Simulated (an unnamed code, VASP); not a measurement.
# TePtS in two plane-wave programs, part 2 of 2

One calculation is typed for both programs; each brings its own data sets. How far apart do they land? Of the first pair: The structure shown is the start of the unnamed-code relaxation below; VASP solves that cell, so the two are compared at the walk's first step.

VASP 6.6.1 and the unnamed code.

So far. Step 3 (VASP: single point, PBE, start cell, pair 1): The run ends at a pressure of -0.65 GPa, with forces up to 2.0 eV/Å. Step 6 (VASP: single point, PBE, relaxed cell, pair 2): The run ends at a pressure of -0.05 GPa, with forces up to 0.031 eV/Å.

**9. The unnamed code: relaxation, PBE**

Level of this step: the unnamed code beside VASP: Kohn-Sham DFT, plane waves, PBE (unnamed code).

This run makes the geometry at which the two programs are then compared.

The structure compared here is the end of the unnamed-code relaxation.

File input.yaml:

```yaml
crystal:
  lattice:
    - [3.8108379686, 0.0, 0.0]
    - [-1.9054189843, 3.3002824905, 0.0]
    - [0.0, 0.0, 30.0]
  atoms:
    - { symbol: Pt, position: [0.0, 0.0, 0.3349754497] }
    - { symbol: S, position: [0.3333333333, 0.6666666667, 0.3745540472] }
    - { symbol: Te, position: [0.6666666667, 0.3333333333, 0.2871371697] }
  periodic: [true, true, false]
kpoints:
  mp_grid: { grid: [9, 9, 1] }
hamiltonian:
  xc: pbe
  pseudopotentials: { kind: paw, paw: { folder: soft_1 } }
scf:
  occupations: { method: fixed }
output:
  forces: true
  stress: true
  eigenvalues: true
  write_density: true
  write_potential: true
  elf: true
  volumetric_format: npy
relax:
  adjacent_minimum: "off"
  f_tol: 0.001
  max_steps: 60
  cell: { stress_2d_tol: 0.002 }
```

Started as:

```
$ dft run input.yaml --threads 4 --pin off --max-ram 16384MiB --backend cpu --events-out ev --progress --plain --runs-dir out
```

Numbers of over 12 decimals in the logs are rounded to 6 here.

The log of the run:

```text
[...]
Crystal: 3 atoms, lattice volume = 377.305 Å³
Basis set: ecut = 420 eV, 7361 PW (Γ), exchange–correlation on 54×54×432 points (8 copies of the dense FFT grid, shifted against one another)
Bands: 24, of which v1, the nominal top of the filled ones, is band 20 counted from 1 (19 counted from 0)
Symmetry: 6 space group operations
[...]
k-points: 12 of 81 (time reversal used)
[...]
° read free of the cell's end (the report's vacuum.weakly_bound_levels)
--- Relaxed structure (2 steps of the walk, 2 accepted, 1 SCFs on fresh bases) ---
[...]
cell:  # Å, volume = 377.2776 Å³
    - [3.810698, 0.0, 0]
    - [-1.905349, 3.300162, 0]
    - [0, 0, 30.0]
  atoms:
    - { symbol: Pt, position: [0, 0, 0.334973] }
    - { symbol: S, position: [0.333333, 0.666667, 0.374558] }
    - { symbol: Te, position: [0.666667, 0.333333, 0.287135] }
[key lines of the parts left out:]
SCF converged after 11 iterations
Free energy (F): -20407.650327 eV
Fermi energy:    -5.518003 eV
P = ½ c Tr σ = 0.0001 N/m
```

Elapsed: 14 s, on 4 threads of Arm Neoverse V1, shared host; peak memory 0.69 GiB.

**10. VASP: single point, PBE, relaxed cell, pair 3**

The same cell, functional and mesh now go to VASP, with its own data sets.

File INCAR:

```
SYSTEM = TePtS
PREC = Accurate
ENCUT = 400
EDIFF = 1E-06
NELM = 120
ISMEAR = 0
SIGMA = 0.01
LREAL = .FALSE.
ALGO = Normal
GGA = PE
NBANDS = 17
LASPH = .TRUE.
LORBIT = 11
LWAVE = .FALSE.
LCHARG = .FALSE.
ISIF = 2
LDIPOL = .TRUE.
IDIPOL = 3
DIPOL = 0.5 0.5 0.332
LVHAR = .TRUE.
GGA_COMPAT = .FALSE.
EFERMI = MIDGAP
NELMDL = -8
KPAR = 2
```

File POSCAR:

```
TePtS
1.0
    3.8106982977      0.0000000000      0.0000000000
   -1.9053491489      3.3001615320      0.0000000000
    0.0000000000      0.0000000000     30.0000000000
Pt S Te
1 1 1
Direct
    0.0000000000      0.0000000000      0.3349733151
    0.3333333333      0.6666666667      0.3745583487
    0.6666666667      0.3333333333      0.2871350028
```

File KPOINTS:

```
Automatic mesh
0
Gamma
9 9 1
0 0 0
```

Potentials, in the order of the species: Pt, S and Te (PBE family, release 64).

Started as:

```
$ mpirun -np 2 vasp_std
```

The log of the run:

```text
[... set-up lines as in an earlier step ...]
 entering main loop
       N       E                     dE             d eps       ncg     rms          rms(c)
DAV:   1     0.160593590471E+03    0.16059E+03   -0.58893E+03   408   0.730E+02
DAV:   2     0.494836053939E+01   -0.15565E+03   -0.14651E+03   688   0.145E+02
DAV:   3    -0.147844473234E+02   -0.19733E+02   -0.19358E+02   506   0.658E+01
DAV:   4    -0.152411061518E+02   -0.45666E+00   -0.45516E+00   524   0.115E+01
[...]
DAV:  24    -0.141991790605E+02   -0.12874E-05   -0.25333E-08   402   0.515E-04    0.125E-04
DAV:  25    -0.141991800755E+02   -0.10150E-05   -0.30425E-08   386   0.396E-04    0.873E-05
DAV:  26    -0.141991804613E+02   -0.38581E-06   -0.59289E-09   438   0.250E-04
   1 F= -.14199180E+02 E0= -.14199180E+02  d E =0.000000E+00
```

OUTCAR, selected parts (step 10):

```text
  Total       -0.1296037     -0.1296037     -0.0953756      0.0000000     -0.0000000      0.0000000
  in kB       -0.5503856     -0.5503856     -0.4050298      0.0000000     -0.0000000      0.0000000
  external PRESSURE =      -0.5019337 kB  Pullay stress =       0.0000000 kB

 POSITION                                       TOTAL-FORCE (eV/Angst)
 -----------------------------------------------------------------------------------
      0.00000      0.00000     10.04920        -0.000000      0.000000     -0.000847
     -0.00000      2.20011     11.23675         0.000000     -0.000000     -0.028457
      1.90535      1.10005      8.61405        -0.000000      0.000000      0.029304
 -----------------------------------------------------------------------------------
    total drift:                               -0.000000     -0.000000      0.000441

  FREE ENERGIE OF THE ION-ELECTRON SYSTEM (eV)
  ---------------------------------------------------
  free  energy   TOTEN  =       -14.1991804613 eV

  energy  without entropy=      -14.1991804613  energy(sigma->0) =      -14.19918046

[... 3 further parts left out ...]
[key lines of the parts left out:]
E-fermi :  -2.9175
```

The run ends at a pressure of -0.05 GPa, with forces up to 0.029 eV/Å.

**11. Comparison**

What differs besides the data sets and the points named for the pairs above, as far as they apply: fixed occupations in the unnamed code, narrow Gaussian smearing in VASP; the data sets hold 40 valence electrons in the unnamed code (on its PAW soft_1 files) and 22 in VASP; the cutoff is 420 eV in the unnamed code and 400 eV in VASP. Total energies have different zeros and are not compared.

Both answers:

| quantity | unnamed code | VASP | difference |
| --- | --- | --- | --- |
| gap on the k mesh (eV) | 0.893 | 0.898 | -0.006 |

The largest component of a force difference here is 30 meV/Å. A gap on the mesh is an upper bound, since the band edges may lie between its points; neither run holds spin-orbit coupling, which can move the band edges of a compound of Pt. Where the cell holds vacuum, a pressure given here is an average over it and none of the material.

**12. What came out**

| Quantity | Value |
| --- | --- |
| r.m.s. force difference (single point, PBE, start cell, pair 1) | 1.5 % of the r.m.s. force |
| r.m.s. force difference (single point, PBE, relaxed cell, pair 2) | 14 meV/Å |
| r.m.s. force difference (single point, PBE, relaxed cell, pair 3) | 14 meV/Å |

The r.m.s. force difference is 14 meV/Å (single point, PBE, relaxed cell, pair 2), beyond the 12 meV/Å picked in this series as the mark of a large difference. The data sets hold unlike numbers of valence electrons (40 in the unnamed code and 22 in VASP), so part of the differences may come from the potentials. Single point, PBE, relaxed cell, pair 2, VASP with the data sets Pt, S and Te_sv_GW and a cutoff of 520 eV: the difference in gap on the k mesh goes from -0.0058 to -0.0026 eV. What causes the difference of the single point, PBE, relaxed cell, pair 3 pair stays open here. 2 further pairs of this series are not shown here. Such differences can come from data sets, numerical settings and the points named under the comparisons, not from the functional's error against experiment.

[Lines on the potential files, build, host, timing and source positions are cut from VASP's logs without a mark.]

[Logs are printed without paths, hosts, clocks, repeated set-up lines and the standing remarks that a program may print on its own settings, such as how far it seeks lower states.]

[Hosts, paths, dates, database ids (printed as entryN), source tags and the programs' standing remarks are cut or masked in the printed files.]

[VASP runs that did not converge can be left out without a line of their own.]
